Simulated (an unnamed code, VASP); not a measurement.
## Cross-check of Ge between VASP and the unnamed code

Wanted: the spread between two codes on one cell, functional and k mesh. The cell is taken from a series of runs on this material, whose earlier steps may have relaxed, scaled, displaced or heated it; both programs get it as it stands.

Method: plane waves, with VASP 6.6.1 beside it; PBE0, in the unnamed code.

## 1. The starting structure

The structure is cubic, space group Fd-3m (No. 227). The conventional cell has a = 5.660 Å, b = 5.660 Å, c = 5.660 Å, α = 90.00°, β = 90.00°, γ = 90.00°. Nearest to Ge lie 4 Ge at 2.45 Å.

## 2. The unnamed code: single point, PBE0

The unnamed code runs on its default PAW (the set named soft_2) files.

With cell and atoms fixed, the geometry can't cause a difference; cores, projectors, grids and the points listed under the comparison can.

input.yaml

```yaml
crystal:
  lattice:
    - [0.0, 2.82975, 2.82975]
    - [2.82975, 0.0, 2.82975]
    - [2.82975, 2.82975, 0.0]
  atoms:
    - { symbol: Ge, position: [0.0, 0.0, 0.0] }
    - { symbol: Ge, position: [0.25, 0.25, 0.25] }
kpoints:
  mp_grid: { grid: [8, 8, 8] }
  band_path: { path: [[0.0, 0.0, 0.0], [0.5, 0.0, 0.5]], npoints: 1 }
scf:
  occupations: { method: fermi_dirac, width: 0.02 }
  n_extra_bands: 4
hamiltonian:
  xc: pbe0
  pseudopotentials: { kind: paw }
output:
  forces: true
  write_potential: true
  volumetric_format: []
  fatbands: true
```

Launch:

```bash
dft run input.yaml --threads 4 --pin off --max-ram 8192MiB --backend cpu --events-out ev --progress --plain --runs-dir out
```

Numbers of over 12 decimals in the logs are rounded to 6 here.

The program printed:

```text
scf.n_extra_bands = 4 over 14 filled bands (N_el = 28.0): the run solves 18 bands
Engine: dft, x86_64-unknown-linux-gnu
Pseudopotentials: kind: paw
Pseudopotential: Ge, paw, valence charge 14, recommended cutoff 420 eV (normal), Ge.paw
Functional definition: PBE0
  parameter a = 0.25
  parameter kappa = 0.804
  parameter beta = 0.066725
  exchange = (1 - a)*pbe_x(kappa = kappa, mu = beta*pi^2/3) + a*exact_x
  correlation = pbe_c(beta = beta)
Crystal: 2 atoms, lattice volume = 45.318 Å³
Basis set: ecut = 420 eV, 893 PW (Γ), exchange–correlation on 54×54×54 points (8 copies of the dense FFT grid, shifted against one another)
Bands: 18, of which v1, the nominal top of the filled ones, is band 14 counted from 1 (13 counted from 0)
Symmetry: 48 space group operations
Space group: Fd-3m (ITA 227), of the structure as read, at distance tolerance 3.6e-5 Å
k-points: 29 of 512
Non-local potential: Ge, projectors of the file, l = 0: 2, l = 1: 2, l = 2: 3, l = 3: 1
PAW form: soft (Blöchl's): semilocal exchange-correlation on the pseudo side does not see the compensation charge
PAW frozen core: Ge, regenerated for the run's functional, and the local potential with it (the file was generated under x = pbe(κ = 0.804, μ = 0.219515), c = pbe(β = 0.066725))
PAW one-centre angular grid: Ge, 590 points (default); XC on 64 Gauss nodes
Initial density: superposition of atomic densities (neutral atoms: chi_scale 0, normalization atom), corrected by the library's trained network
Initial wavefunctions: pseudopotential atomic-orbital guess
Functional: x = pbe(κ = 0.804, μ = 0.219515), c = pbe(β = 0.066725), warm-up for x = 0.75 pbe(κ = 0.804, μ = 0.219515) + 0.25 exact, c = pbe(β = 0.066725)
SCF iter   1: F=—  HF=-8589.931178 eV  |F-HF|=—  |Δ(HF+E_count)|=         —  Δρ=1.07e-3  dr2=5.82e-4  ethr=1.77e-3  ⟨swp⟩=6.0  Hψ=1966  notcnv=0
preconditioner: auto → none  [insulator: Δε(μ)=0.151 eV  Ē_g=23.426 eV  σ=0.020 eV  W_gap=0.52  n_scr=14 (ndim 8)  ℏωp=29.2 eV  f_vac=0.080  D(μ)=0.13/eV (n_scr^D=0)]
SCF iter   2: F=—  HF=-8589.931610 eV  |F-HF|=—  |Δ(HF+E_count)|=   4.32e-4  Δρ=4.89e-4  dr2=1.06e-4  ethr=2.08e-6  ⟨swp⟩=3.2  Hψ=1442  notcnv=0
iter 3 solved again at ethr=1.37e-8 eV; its pass at ethr=3.77e-7 eV (dr2=3.84e-6 eV) is discarded
SCF iter   3: F=—  HF=-8589.931702 eV  |F-HF|=—  |Δ(HF+E_count)|=   9.13e-5  Δρ=1.38e-4  dr2=4.28e-6  ethr=1.37e-8  ⟨swp⟩=3.0  Hψ=2302  notcnv=0
SCF iter   4: F=—  HF=-8589.931703 eV  |F-HF|=—  |Δ(HF+E_count)|=   1.89e-6  Δρ=3.44e-5  dr2=2.93e-7  ethr=1.37e-8  ⟨swp⟩=3.0  Hψ=1338  notcnv=0
SCF iter   5: F=—  HF=-8589.931704 eV  |F-HF|=—  |Δ(HF+E_count)|=   9.56e-7  Δρ=3.32e-6  dr2=3.34e-9  ethr=1.05e-9  ⟨swp⟩=3.4  Hψ=1064  notcnv=0
SCF iter   6: F=-8589.931704 eV  HF=-8589.931704 eV  |F-HF|=2.46e-10  |Δ(HF+E_count)|=   1.23e-8  Δρ=7.42e-7  dr2=1.71e-10  ethr=1.19e-11  ⟨swp⟩=4.0  Hψ=1659  notcnv=0
SCF 1 converged in 6 iterations: F = -8589.931704 eV  dr2 = 1.71e-10
  greatest PAW one-centre occupation: 0.998 electrons in one spin orbital (limit 2), on the Ge atom at site 1 (counted from 0), in its partial waves of l = 2
Initial density: handed on by an earlier stage of this run
Initial wavefunctions: those handed on with the density
Functional: x = 0.75 pbe(κ = 0.804, μ = 0.219515) + 0.25 exact, c = pbe(β = 0.066725)
Frozen-core exchange: fock
iter 1 solved again at ethr=4.27e-5 eV; its pass at ethr=1.00e-1 eV (dr2=1.19e-2 eV) is discarded
SCF iter   1: F=—  HF=-8591.695137 eV  |F-HF|=—  |Δ(HF+E_count)|=         —  Δρ=1.19e-2  dr2=2.02e-2  ethr=4.27e-5  ⟨swp⟩=4.4  Hψ=3058  notcnv=0
eigensolver tolerance schedule calibrated: the retry pair's looser diagonalisation under-reported the residual by θ = 0.36 (0.11/decade); ethr = c·dr2/N_el runs at the constant in force after the calibration composes with the one it found (an armed cap, an earlier calibration), c = 8.7e-2
preconditioner: auto → none  [insulator: Δε(μ)=0.955 eV  Ē_g=27.577 eV  σ=0.020 eV  W_gap=1.00  n_scr=14 (ndim 8)  ℏωp=29.2 eV  f_vac=0.068  D(μ)=0.00/eV (n_scr^D=0)]
SCF iter   2: F=—  HF=-8591.679423 eV  |F-HF|=—  |Δ(HF+E_count)|=   1.57e-2  Δρ=3.37e-3  dr2=2.99e-3  ethr=4.27e-5  ⟨swp⟩=3.0  Hψ=1466  notcnv=0
[...]
SCF iter   6: F=-8591.679238 eV  HF=-8591.679238 eV  |F-HF|=1.56e-7  |Δ(HF+E_count)|=   7.69e-7  Δρ=1.02e-5  dr2=2.77e-8  ethr=7.97e-10  ⟨swp⟩=4.0  Hψ=1396  notcnv=0
SCF 2 converged in 6 iterations: F = -8591.679238 eV  dr2 = 2.77e-8
hybrid outer 1: dexx = +1.087e-2 eV, tail = 8.75e-3 eV
Frozen-core exchange: fock
SCF iter   1: F=—  HF=-8591.691732 eV  |F-HF|=—  |Δ(HF+E_count)|=         —  Δρ=1.12e-3  dr2=2.15e-4  ethr=1.56e-4  ⟨swp⟩=3.0  Hψ=1083  notcnv=0
preconditioner: auto → none  [insulator: Δε(μ)=1.334 eV  Ē_g=27.395 eV  σ=0.020 eV  W_gap=1.00  n_scr=14 (ndim 8)  ℏωp=29.2 eV  f_vac=0.068  D(μ)=0.00/eV (n_scr^D=0)]
SCF iter   2: F=—  HF=-8591.691703 eV  |F-HF|=—  |Δ(HF+E_count)|=   2.91e-5  Δρ=2.55e-4  dr2=6.67e-5  ethr=5.85e-7  ⟨swp⟩=3.9  Hψ=1441  notcnv=0
SCF iter   3: F=—  HF=-8591.691701 eV  |F-HF|=—  |Δ(HF+E_count)|=   1.90e-6  Δρ=6.15e-5  dr2=5.48e-5  ethr=4.48e-8  ⟨swp⟩=3.0  Hψ=1041  notcnv=0
SCF iter   4: F=-8591.692024 eV  HF=-8591.692027 eV  |F-HF|=2.40e-6  |Δ(HF+E_count)|=   3.26e-4  Δρ=1.59e-4  dr2=6.65e-6  ethr=3.24e-9  ⟨swp⟩=5.0  Hψ=1999  notcnv=0
SCF 3 stopped early in 4 iterations: F = -8591.692024 eV  dr2 = 6.65e-6
hybrid outer 2: dexx = +3.859e-4 eV, tail = 8.39e-5 eV, Δε = 1.03e-1 eV (about 7.68e-3 eV left of the loop's levels)
Frozen-core exchange: fock
SCF iter   1: F=—  HF=-8591.691900 eV  |F-HF|=—  |Δ(HF+E_count)|=         —  Δρ=4.35e-5  dr2=4.67e-6  ethr=3.16e-7  ⟨swp⟩=3.3  Hψ=1095  notcnv=0
preconditioner: auto → none  [insulator: Δε(μ)=1.356 eV  Ē_g=27.382 eV  σ=0.020 eV  W_gap=1.00  n_scr=14 (ndim 8)  ℏωp=29.2 eV  f_vac=0.068  D(μ)=0.00/eV (n_scr^D=0)]
SCF iter   2: F=—  HF=-8591.691900 eV  |F-HF|=—  |Δ(HF+E_count)|=   6.07e-8  Δρ=2.75e-5  dr2=4.32e-6  ethr=1.69e-9  ⟨swp⟩=3.0  Hψ=1200  notcnv=0
SCF iter   3: F=—  HF=-8591.691900 eV  |F-HF|=—  |Δ(HF+E_count)|=   1.45e-8  Δρ=5.06e-6  dr2=4.18e-6  ethr=4.92e-10  ⟨swp⟩=2.0  Hψ=930  notcnv=0
SCF iter   4: F=—  HF=-8591.692034 eV  |F-HF|=—  |Δ(HF+E_count)|=   1.34e-4  Δρ=2.22e-5  dr2=9.59e-8  ethr=1.72e-11  ⟨swp⟩=5.0  Hψ=1991  notcnv=0
SCF iter   5: F=-8591.692034 eV  HF=-8591.692034 eV  |F-HF|=2.64e-10  |Δ(HF+E_count)|=   2.59e-8  Δρ=3.48e-6  dr2=2.94e-8  ethr=1.72e-11  ⟨swp⟩=4.0  Hψ=1492  notcnv=0
SCF 4 converged in 5 iterations: F = -8591.692034 eV  dr2 = 2.94e-8
  Residual-converged pass: ⟨swp⟩=2.0  Hψ=677  notcnv=0  max |occ|·‖R‖ = 6.6e-6 eV (tolerance 6.7e-6 eV)  dr2=2.94e-8  dr2_onsite=1.59e-9  max |Δocc| = 8.7e-27
hybrid outer 3: dexx = +3.711e-7 eV, tail = 8.45e-8 eV, Δε = 1.66e-3 eV (about 2.37e-4 eV left of the loop's levels)
NSCF: frozen V_eff on 2 k-points
hybrid SCF converged: 3 outer / 15 inner (+6 warm-up), last move |dexx| = 3.71e-7 eV, tail = 8.45e-8 eV
Stability not checked: this state was not tested for a lower state beside it, because the functional holds exact exchange (a hybrid, or Hartree-Fock), whose exchange loop this test does not read (fock_operator; see scf.lower_state_search)
Free energy (F): -8591.692034 eV
Frozen-core exchange: fock
Harris-Foulkes:  -8591.692034 eV  (|F-HF|=2.64e-10)
Internal energy: -8591.692034 eV  (E = F + TS)
E sigma→0 (E₀):  -8591.692034 eV
Fermi energy:    8.633830 eV
--- Per-component energies (eV) ---
  E_band       = -385.921075
  E_kinetic    = 221.332599
  E_local      = -4946.951540  (includes V_loc(G=0)·N_el)
  E_nonlocal   = 840.039829
  E_hartree    = 2175.012508
  E_xc         = -116.135022
  E_vxc        = -99.593903  (∫ρ·V_xc dr)
  E_exx        = -120.622042  (= α·E_x^exact, valence–valence)
  E_paw        = -3957.225583  (= ΣΔE_a)
  E_vpaw       = -509.533675  (= ΣTr[D̂ρ^β])
  E_aug_tail   = 0.000727  (compensation charges beyond the density's cutoff)
  E_ewald      = -2686.337042
  E_core_change = -0.806467  (= ΣΔE_core)
  E_smearing   = -0.000000  (= −TS)
  E_closure    = 0.000000  (closes the sum)
  Σ components = -8591.692034   (vs F -8591.692034, Δ=1.82e-12)
--- Forces (eV/Å), atoms counted from 1 ---
  atom   1  Ge    -0.00000000     0.00000000    -0.00000000
  atom   2  Ge    -0.00000000     0.00000000    -0.00000000
  max |Σ_I F_I| component: 5.55e-17 eV/Å
--- Band table (eV; the first three rows and the last of 29) ---
  k-point 0: bands = [... 10 lower, -6.2422, 7.9598, 7.9598, 7.9598, 9.3286, 11.7832]
  k-point 1: bands = [... 10 lower, -6.0312, 5.5405, 7.6028, 7.6028, 10.2461, 12.2657]
  k-point 2: bands = [... 10 lower, -5.4174, 2.7962, 6.9894, 6.9894, 9.8464, 12.9573]
  k-point 28: bands = [... 10 lower, -1.7836, -1.7836, 3.6008, 3.6008, 13.8281, 13.8281]
  guard bands above this table: 2 of the run's 18 bands. The solve was not asked for them (output.publish_guard_bands: true or output.eigenvalues: true publishes all)
```

Elapsed: 2.5 min, on 4 threads of Intel Xeon at 2.50GHz (Skylake/Cascade Lake), shared host; peak memory 2.5 GiB.

## 3. VASP: single point, PBE0

The same cell, functional, mesh and smearing now go to VASP, with its own data sets.

Lines of VASP's logs that name or quote its potential files are left out.

The run reads the wave functions of an earlier VASP run, which isn't shown here.

INCAR

```
SYSTEM = Ge
PREC = Accurate
ENCUT = 410
EDIFF = 1E-06
NELM = 100
ISMEAR = -1
SIGMA = 0.02
LREAL = .FALSE.
ALGO = Normal
LHFCALC = .TRUE.
AEXX = 0.25
GGA = PE
LASPH = .TRUE.
NBANDS = 20
PRECFOCK = Fast
LORBIT = 11
LWAVE = .FALSE.
LCHARG = .FALSE.
KPAR = 16
ISIF = 2
```

POSCAR

```
Ge
1.0
    0.0000000000      2.8297500000      2.8297500000
    2.8297500000      0.0000000000      2.8297500000
    2.8297500000      2.8297500000      0.0000000000
Ge
2
Direct
    0.0000000000      0.0000000000      0.0000000000
    0.2500000000      0.2500000000      0.2500000000
```

KPOINTS

```
Automatic mesh
0
Gamma
8 8 8
0 0 0
```

The projector-augmented-wave data sets are Ge_d (PBE family, release 64).

Launch:

```bash
mpirun -np 16 vasp_std
```

The program printed:

```text
[banner, memory and clock lines left out]
running   16 mpi-ranks, on    1 nodes
 distrk:  each k-point on    1 cores,   16 groups
 distr:  one band on    1 cores,    1 groups

 POSCAR found type information on POSCAR Ge
 POSCAR found :  1 types and       2 ions
|                                                                             |
|           W    W    AA    RRRRR   N    N  II  N    N   GGGG   !!!           |
|           W    W   A  A   R    R  NN   N  II  NN   N  G    G  !!!           |
|           W    W  A    A  R    R  N N  N  II  N N  N  G       !!!           |
|           W WW W  AAAAAA  RRRRR   N  N N  II  N  N N  G  GGG   !            |
|           WW  WW  A    A  R   R   N   NN  II  N   NN  G    G                |
|           W    W  A    A  R    R  N    N  II  N    N   GGGG   !!!           |
|                                                                             |
|     For optimal performance we recommend to set                             |
|       NCORE = 2 up to number-of-cores-per-socket                            |
|     NCORE specifies how many cores store one orbital (NPAR=cpu/NCORE).      |
|     This setting can greatly improve the performance of VASP for DFT.       |
|     The default, NCORE=1 might be grossly inefficient on modern             |
|     multi-core architectures or massively parallel machines. Do your        |
|     Unfortunately you need to use the default for GW and RPA                |
|     calculations (for HF NCORE is supported but not extensively tested      |
|     yet).                                                                   |
|                                                                             |

 LDA part: xc-table for (Slater+PW92), standard interpolation
 found WAVECAR, reading the header
 POSCAR, INCAR and KPOINTS ok, starting setup
 FFT: planning ... GRIDC
 FFT: planning ... GRID_SOFT
 FFT: planning ... GRID
 reading WAVECAR
 the WAVECAR file was read successfully
 initial charge from wavefunction
 entering main loop
       N       E                     dE             d eps       ncg     rms          rms(c)
DAV:   1    -0.116623921999E+02   -0.11662E+02   -0.91976E-01  1524   0.173E+01    0.880E-01
DAV:   2    -0.116644480468E+02   -0.20558E-02   -0.49436E-02  1360   0.281E+00    0.649E-01
DAV:   3    -0.116626351963E+02    0.18129E-02   -0.71030E-03  1576   0.144E+00    0.446E-01
DAV:   4    -0.116623840750E+02    0.25112E-03   -0.77559E-04  1384   0.465E-01    0.277E-01
DAV:   5    -0.116622982376E+02    0.85837E-04   -0.66333E-05  1464   0.119E-01    0.168E-01
DAV:   6    -0.116622621232E+02    0.36114E-04   -0.93573E-06  1304   0.383E-02    0.100E-01
DAV:   7    -0.116622468901E+02    0.15233E-04   -0.32677E-06  1060   0.161E-02    0.594E-02
DAV:   8    -0.116622403146E+02    0.65756E-05   -0.13358E-06   996   0.879E-03    0.350E-02
DAV:   9    -0.116622373772E+02    0.29374E-05   -0.43871E-07   684   0.484E-03    0.206E-02
DAV:  10    -0.116622360065E+02    0.13707E-05   -0.18696E-07   652   0.333E-03    0.121E-02
DAV:  11    -0.116622353450E+02    0.66147E-06   -0.72400E-08   636   0.237E-03
   1 F= -.11662235E+02 E0= -.11662235E+02  d E =-.535993E-11
```

Hardware: 16 MPI ranks of Intel Xeon Platinum 8488C (Sapphire Rapids), shared host.

Parts of OUTCAR (step 3):

```text
ion  position               nearest neighbor table
   1  0.000  0.000  0.000-   2 2.45   2 2.45   2 2.45   2 2.45
   2  0.250  0.250  0.250-   1 2.45   1 2.45   1 2.45   1 2.45

  LATTYP: Found a face centered cubic cell.
 ALAT       =     5.6595000000

 Subroutine GETGRP returns: Found 48 space group operations
 (whereof 24 operations were pure point group operations)

The static configuration has the point symmetry T_d .
 The point group associated with its full space group is O_h .

 Found     29 irreducible k-points:

   k-points           NKPTS =     29   k-points in BZ     NKDIM =    512   number of bands    NBANDS=     20

   dimension x,y,z NGX =    28 NGY =   28 NGZ =   28
   dimension x,y,z NGXF=    56 NGYF=   56 NGZF=   56

   ENCUT  =  410.0 eV  30.13 Ry    5.49 a.u.   6.61  6.61  6.61*2*pi/ulx,y,z

   NELECT =      28.0000    total number of electrons

 k-points in reciprocal lattice and weights: Automatic mesh
   0.00000000  0.00000000  0.00000000       0.002
   0.12500000  0.00000000  0.00000000       0.016
   0.25000000  0.00000000  0.00000000       0.016
   0.37500000  0.00000000  0.00000000       0.016
   0.50000000  0.00000000  0.00000000       0.008
   0.12500000  0.12500000  0.00000000       0.012
   0.25000000  0.12500000  0.00000000       0.047
   0.37500000  0.12500000  0.00000000       0.047
   0.50000000  0.12500000  0.00000000       0.047
[...]
-0.37500000  0.50000000  0.12500000       0.023
  -0.25000000  0.50000000  0.25000000       0.012

  exchange ACFDT corr.  =         0.00000000  see jH, gK, PRB 81, 115126

 average (electrostatic) potential at core
       1 -66.9077       2 -66.9077

 E-fermi :   4.7864

 k-point     1 :       0.0000    0.0000    0.0000
  band No.  band energies     occupation
    ...
     10     -23.4238      2.00000
     11      -9.8176      2.00000
     12       4.3730      2.00000
     13       4.3730      2.00000
     14       4.3730      2.00000
     15       5.7837      0.00000
     16       8.2187      0.00000
     17       8.2188      0.00000
     18       8.2188      0.00000
     19      12.2161      0.00000
    ...

 k-point     2 :       0.1250    0.0000    0.0000
  band No.  band energies     occupation
    ...
     10     -23.4156      2.00000
     11      -9.6065      2.00000
     12       1.9650      2.00000
     13       4.0177      2.00000
     14       4.0177      2.00000
     15       6.6914      0.00000
     16       8.7002      0.00000
     17       8.7002      0.00000
     18       9.2218      0.00000
     19      13.2188      0.00000
    ...

 k-point     3 :       0.2500    0.0000    0.0000
  band No.  band energies     occupation
    ...
     10     -23.4064      2.00000
     11      -8.9928      2.00000
     12      -0.7782      2.00000
     13       3.4073      2.00000
     14       3.4074      2.00000
     15       6.2892      0.00000
     16       9.3907      0.00000
     17       9.3907      0.00000
     18      11.6053      0.00000
     19      13.8673      0.00000
    ...

  Total        0.1031549      0.1031549      0.1031549      0.0000000      0.0000000      0.0000000
  in kB        3.6469188      3.6469188      3.6469188      0.0000000      0.0000000      0.0000000
  external PRESSURE =       3.6469188 kB  Pullay stress =       0.0000000 kB

  energy-cutoff  :      410.00
  volume of cell :       45.32
      direct lattice vectors                 reciprocal lattice vectors
     0.000000000  2.829750000  2.829750000    -0.176694054  0.176694054  0.176694054
     2.829750000  0.000000000  2.829750000     0.176694054 -0.176694054  0.176694054
     2.829750000  2.829750000  0.000000000     0.176694054  0.176694054 -0.176694054

 POSITION                                       TOTAL-FORCE (eV/Angst)
 -----------------------------------------------------------------------------------
      0.00000      0.00000      0.00000         0.000000     -0.000000     -0.000000
      1.41488      1.41488      1.41488         0.000000      0.000000      0.000000
 -----------------------------------------------------------------------------------
    total drift:                                0.000000     -0.000000      0.000000

  FREE ENERGIE OF THE ION-ELECTRON SYSTEM (eV)
  ---------------------------------------------------
  free  energy   TOTEN  =       -11.6622353450 eV

  energy  without entropy=      -11.6622353450  energy(sigma->0) =      -11.66223535

 total charge
# of ion       s       p       d       tot
------------------------------------------
    1        1.111   1.294  10.027  12.431
    2        1.111   1.294  10.027  12.431
--------------------------------------------------
tot          2.221   2.587  20.054  24.863

[... 3 further parts left out ...]
```

The run ends at a pressure of 0.36 GPa.

## 4. Comparison

Known differences besides the potentials themselves: exact exchange at q = 0 is treated differently, which shows on coarse meshes; VASP keeps PBE cores, the unnamed code makes them for the functional; the cutoff is 420 eV in the unnamed code and 410 eV in VASP; VASP takes a coarser grid for exact exchange (PRECFOCK = Fast). Total energies have different zeros and are not compared.

Compared:

```
              quantity  unnamed  VASP  difference
gap on the k mesh (eV)   1.356  1.385      -0.028
```

A gap on the mesh is an upper bound, since the band edges may lie between its points.

## 5. Results

```yaml
difference_in_gap_on_the_k_mesh_single_point_pbe0: -0.028 eV
```

In words: The difference in gap on the k mesh is -0.028 eV (single point, PBE0), within the 0.08 eV picked in this series as the mark of a large difference. How closely two codes agree says nothing of how well the functional describes the real material.

[Lines on the potential files, build, host, timing and source positions are cut from VASP's logs without a mark.]

[Logs are printed without paths, hosts, clocks, repeated set-up lines and the standing remarks that a program may print on its own settings, such as how far it seeks lower states.]

[Hosts, paths, dates, database ids (printed as entryN), source tags and the programs' standing remarks are cut or masked in the printed files.]

[VASP runs that did not converge can be left out without a line of their own.]
